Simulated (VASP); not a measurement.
Calculation: PBE GGA, VASP's PBE PAW potentials (set 64) (plane waves; VASP).

VASP input:

POSCAR:
```
ZrO2
10.7908160
  0.5000000000   0.0000000000   0.0000000000
  0.0000000000   0.4802466282   0.0000000000
  0.0000000000   0.0000000000   0.4827488487
Zr O
4 8
direct
  0.0302700000   0.7335400000   0.7490600000
  0.9697300000   0.2664600000   0.2490600000
  0.4697300000   0.7335400000   0.2490600000
  0.5302700000   0.2664600000   0.7490600000
  0.2298800000   0.4633000000   0.5008400000
  0.7701200000   0.5367000000   0.0008400000
  0.2701200000   0.4633000000   0.0008400000
  0.7298800000   0.5367000000   0.5008400000
  0.3650300000   0.9326400000   0.6061100000
  0.6349700000   0.0673600000   0.1061100000
  0.1349700000   0.9326400000   0.1061100000
  0.8650300000   0.0673600000   0.6061100000
```

File KPOINTS:
```
Automatic
0
G
  3 4 4
0.5 0.5 0.5
```

**INCAR**
```
# general
SYSTEM  = ZrO2
PREC    = Accurate
ENCUT   = 400
LREAL   = .False.   # projection in real space or not
LASPH   = .True.

# electronic loop
EDIFF   = 1E-6   # SCF stop (eV)
NELM    = 100
ALGO    = Normal   # blocked Davidson
LMAXMIX = 4   # l cut-off of mixed one-centre charges

# smearing
ISMEAR  = 0   # Gaussian
SIGMA   = 0.01   # width (eV)

# functional
GGA     = PE   # PBE

# ions
ISIF    = 2   # forces and stress, cell fixed

# output
LWAVE   = .False.
LCHARG  = .False.
```

POTCAR, in this order: Zr_sv O (PBE.64 set). Program: vasp_std.

At this cut-off the stress carries a Pulay error, which pulls relaxed volumes low.

### Question
Predict the energy per atom (σ→0), pressure, largest force.

### Answer

The energy per atom (σ→0) comes out as -9.565 eV/atom and the pressure comes out as -15.17 GPa. The largest force is 0.00388 Ha/bohr.

OSZICAR:
```
...
DAV:   9    -0.114780131219E+03   -0.63282E-02   -0.14317E-01  1224   0.138E+00    0.743E-01
DAV:  10    -0.114781926738E+03   -0.17955E-02   -0.32814E-02  1110   0.913E-01    0.277E-01
DAV:  11    -0.114782308298E+03   -0.38156E-03   -0.28841E-03  1096   0.268E-01    0.587E-02
DAV:  12    -0.114782365895E+03   -0.57597E-04   -0.40841E-04  1296   0.921E-02    0.610E-02
DAV:  13    -0.114782358458E+03    0.74369E-05   -0.20451E-04  1128   0.640E-02    0.211E-02
DAV:  14    -0.114782357876E+03    0.58199E-06   -0.42334E-05  1072   0.291E-02    0.102E-02
DAV:  15    -0.114782358249E+03   -0.37333E-06   -0.18412E-06   680   0.790E-03
   1 F= -.11478236E+03 E0= -.11478236E+03  d E =-.627600E-52
```

The structure is the orthorhombic Pca2_1 phase of ZrO2 from a computed database, with its cell stretched on purpose; how it stands against other phases isn't given here. The cell was not relaxed at this level, and the large negative pressure comes mainly from the stretch. The run is one of a series of settings (GGA = PE against the base run), some of them coarse on purpose.
